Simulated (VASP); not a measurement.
All values below come from rev-vdW-DF2, VASP's PBE PAW potentials (set 64) (plane waves; VASP).

VASP ran on this input.

POSCAR:
```
ZrSe2
1
    1.8755562591    -3.2485589576     0.0000000000
    1.8755562591     3.2485589576    -0.0000000000
    0.0000000000    -0.0000000000     6.1595067189
Zr Se
1 2
Direct
  0.0000000000   0.0000000000   0.0000000000
  0.3333330000   0.6666670000   0.2558553769
  0.6666670000   0.3333330000   0.7441446231
```

**INCAR**
```
AGGAC = 0.0
ALGO = Normal
EDIFF = 1E-6
EDIFFG = -0.02
ENCUT = 520
GGA = MK
IBRION = 2
ISIF = 3
ISMEAR = 0
LASPH = .TRUE.
LCHARG = .FALSE.
LMAXMIX = 4
LREAL = .FALSE.
LUSE_VDW = .TRUE.
LWAVE = .FALSE.
NELM = 100
NSW = 60
PARAM1 = 0.1234568
PARAM2 = 0.7114
PREC = Accurate
SIGMA = 0.05
SYSTEM = ZrSe2
ZAB_VDW = -1.8867
```

**KPOINTS**
```
Regular mesh
0
Gamma
  6 6 4
0 0 0
```

POTCAR, in this order: Zr_sv Se (PBE.64 set). Program: vasp_std.

The resulting files:

File OSZICAR:
```
       N       E                     dE             d eps       ncg     rms          rms(c)
DAV:   1     0.180806962341E+03    0.18081E+03   -0.11678E+04   768   0.135E+03
DAV:   2    -0.584263263418E+01   -0.18665E+03   -0.18424E+03   992   0.306E+02
DAV:   3    -0.158674280396E+02   -0.10025E+02   -0.10010E+02  1368   0.659E+01
DAV:   4    -0.161614129260E+02   -0.29398E+00   -0.29395E+00  1024   0.912E+00
DAV:   5    -0.161646376070E+02   -0.32247E-02   -0.32246E-02  1232   0.929E-01    0.140E+01
DAV:   6    -0.146130356534E+02    0.15516E+01   -0.76205E+00   896   0.144E+01    0.572E+00
DAV:   7    -0.145525763379E+02    0.60459E-01   -0.49128E-01  1016   0.422E+00    0.269E+00
DAV:   8    -0.145514394294E+02    0.11369E-02   -0.94160E-02  1056   0.191E+00    0.521E-01
DAV:   9    -0.145522731113E+02   -0.83368E-03   -0.98127E-03   968   0.783E-01    0.212E-01
DAV:  10    -0.145524817686E+02   -0.20866E-03   -0.85882E-04  1176   0.248E-01    0.783E-02
DAV:  11    -0.145524608950E+02    0.20874E-04   -0.25370E-05  1000   0.409E-02    0.238E-02
DAV:  12    -0.145524648406E+02   -0.39456E-05   -0.15330E-05  1024   0.293E-02    0.581E-03
DAV:  13    -0.145524649232E+02   -0.82627E-07   -0.39562E-07   600   0.442E-03
   1 F= -.14552465E+02 E0= -.14552457E+02  d E =-.145525E+02
       N       E                     dE             d eps       ncg     rms          rms(c)
DAV:   1    -0.147185192162E+02   -0.16605E+00   -0.58544E+00   816   0.219E+01    0.389E+00
DAV:   2    -0.145821837448E+02    0.13634E+00   -0.46681E-01   816   0.641E+00    0.132E+00
DAV:   3    -0.145453835474E+02    0.36800E-01   -0.13622E-01  1088   0.252E+00    0.364E-01
DAV:   4    -0.145474184635E+02   -0.20349E-02   -0.96218E-03  1352   0.574E-01    0.293E-01
DAV:   5    -0.145490379654E+02   -0.16195E-02   -0.18414E-03  1320   0.227E-01    0.111E-01
DAV:   6    -0.145495150275E+02   -0.47706E-03   -0.15594E-03  1240   0.220E-01    0.309E-02
DAV:   7    -0.145495188411E+02   -0.38136E-05   -0.37558E-05   928   0.490E-02    0.119E-02
DAV:   8    -0.145495176983E+02    0.11429E-05   -0.49001E-06   872   0.166E-02    0.399E-03
DAV:   9    -0.145495180991E+02   -0.40080E-06   -0.73181E-07   464   0.536E-03
   2 F= -.14549518E+02 E0= -.14549516E+02  d E =0.294682E-02
       N       E                     dE             d eps       ncg     rms          rms(c)
DAV:   1    -0.146121655716E+02   -0.62648E-01   -0.17536E+00   808   0.119E+01    0.220E+00
DAV:   2    -0.145691497573E+02    0.43016E-01   -0.11965E-01   808   0.330E+00    0.719E-01
DAV:   3    -0.145589604340E+02    0.10189E-01   -0.48481E-02  1088   0.148E+00    0.257E-01
DAV:   4    -0.145597572151E+02   -0.79678E-03   -0.24802E-03  1032   0.293E-01    0.155E-01
DAV:   5    -0.145603908241E+02   -0.63361E-03   -0.22513E-03  1296   0.228E-01    0.474E-02
DAV:   6    -0.145604224331E+02   -0.31609E-04   -0.51045E-05   992   0.507E-02    0.209E-02
DAV:   7    -0.145604233129E+02   -0.87981E-06   -0.73846E-06  1168   0.217E-02
   3 F= -.14560423E+02 E0= -.14560419E+02  d E =-.795839E-02
       N       E                     dE             d eps       ncg     rms          rms(c)
DAV:   1    -0.145609430686E+02   -0.52064E-03   -0.20594E-02   768   0.109E+00    0.994E-02
DAV:   2    -0.145606615520E+02    0.28152E-03   -0.15465E-03   896   0.260E-01    0.482E-02
DAV:   3    -0.145606162985E+02    0.45253E-04   -0.96133E-05  1040   0.622E-02    0.226E-02
DAV:   4    -0.145606060053E+02    0.10293E-04   -0.40090E-05  1200   0.399E-02    0.857E-03
DAV:   5    -0.145606064706E+02   -0.46525E-06   -0.32885E-06   840   0.100E-02
   4 F= -.14560606E+02 E0= -.14560602E+02  d E =-.183158E-03
       N       E                     dE             d eps       ncg     rms          rms(c)
DAV:   1    -0.145638981683E+02   -0.32922E-02   -0.18603E-01   768   0.328E+00    0.298E-01
DAV:   2    -0.145613576585E+02    0.25405E-02   -0.13752E-02   888   0.779E-01    0.144E-01
DAV:   3    -0.145609502869E+02    0.40737E-03   -0.87683E-04  1064   0.188E-01    0.678E-02
DAV:   4    -0.145608600312E+02    0.90256E-04   -0.35325E-04  1216   0.117E-01    0.262E-02
DAV:   5    -0.145608631317E+02   -0.31005E-05   -0.30754E-05  1056   0.297E-02    0.127E-02
DAV:   6    -0.145608635370E+02   -0.40528E-06   -0.83189E-06  1000   0.181E-02
   5 F= -.14560864E+02 E0= -.14560857E+02  d E =-.440224E-03
       N       E                     dE             d eps       ncg     rms          rms(c)
DAV:   1    -0.145615252408E+02   -0.66211E-03   -0.30775E-02   768   0.136E+00    0.159E-01
DAV:   2    -0.145611234087E+02    0.40183E-03   -0.20720E-03   840   0.384E-01    0.655E-02
DAV:   3    -0.145610272875E+02    0.96121E-04   -0.33332E-04  1136   0.122E-01    0.286E-02
DAV:   4    -0.145610288941E+02   -0.16066E-05   -0.30541E-05  1232   0.315E-02    0.192E-02
DAV:   5    -0.145610345483E+02   -0.56543E-05   -0.18412E-05  1272   0.237E-02    0.736E-03
DAV:   6    -0.145610350620E+02   -0.51366E-06   -0.13511E-06   496   0.902E-03
   6 F= -.14561035E+02 E0= -.14561025E+02  d E =-.171525E-03
       N       E                     dE             d eps       ncg     rms          rms(c)
DAV:   1    -0.145645733769E+02   -0.35388E-02   -0.21103E-01   768   0.355E+00    0.416E-01
DAV:   2    -0.145618350488E+02    0.27383E-02   -0.14042E-02   824   0.100E+00    0.172E-01
DAV:   3    -0.145611771811E+02    0.65787E-03   -0.23145E-03  1152   0.322E-01    0.754E-02
DAV:   4    -0.145611860570E+02   -0.88759E-05   -0.20361E-04  1216   0.813E-02    0.505E-02
DAV:   5    -0.145612194219E+02   -0.33365E-04   -0.12776E-04  1288   0.626E-02    0.198E-02
DAV:   6    -0.145612218578E+02   -0.24359E-05   -0.10691E-05   952   0.241E-02    0.519E-03
DAV:   7    -0.145612226356E+02   -0.77784E-06   -0.98261E-07   472   0.785E-03
   7 F= -.14561223E+02 E0= -.14561195E+02  d E =-.359099E-03
```

OUTCAR:
```
------------------------ aborting loop because EDIFF is reached ----------------------------------------
  FORCE on cell =-STRESS in cart. coord.  units (eV):
  Direction    XX          YY          ZZ          XY          YZ          ZX
  --------------------------------------------------------------------------------------
  Total        0.0407736      0.0407736      0.0385383      0.0000000      0.0000000      0.0000000
  in kB        0.8636749      0.8636750      0.8163268      0.0000000      0.0000000      0.0000000
  external PRESSURE =       0.8478923 kB  Pullay stress =       0.0000000 kB
  volume of cell :       75.64
      direct lattice vectors                 reciprocal lattice vectors
     1.886710315 -3.267878353  0.000000000     0.265011537 -0.153004471  0.000000000
     1.886710315  3.267878353 -0.000000000     0.265011537  0.153004471 -0.000000000
    -0.000000000  0.000000000  6.133916943    -0.000000000  0.000000000  0.163027966
  FREE ENERGIE OF THE ION-ELECTRON SYSTEM (eV)
  ---------------------------------------------------
  free  energy   TOTEN  =       -14.5612226356 eV

  energy  without entropy=      -14.5611683452  energy(sigma->0) =      -14.56119549

 reached required accuracy - stopping structural energy minimisation
```
(Selected blocks of OUTCAR.)

CONTCAR:
```
ZrSe2
   1.00000000000000
     1.8867103146807473   -3.2678783525710093    0.0000000000000000
     1.8867103146807473    3.2678783525710093   -0.0000000000000000
    -0.0000000000000000    0.0000000000000001    6.1339169427818687
  Zr              Se
     1     2
Direct
     1.0000000000000000    0.0000000000000000    0.0000000000000000
     0.3333330000000032    0.6666669999999968    0.2589759619453173
     0.6666669999999968    0.3333330000000032    0.7410240380546828
```

The compound is ZrSe2 in the 1T layered structure. This run relaxes it. Symmetry was kept, so distortions that lower it aren't found. The start is the result of an earlier pass.
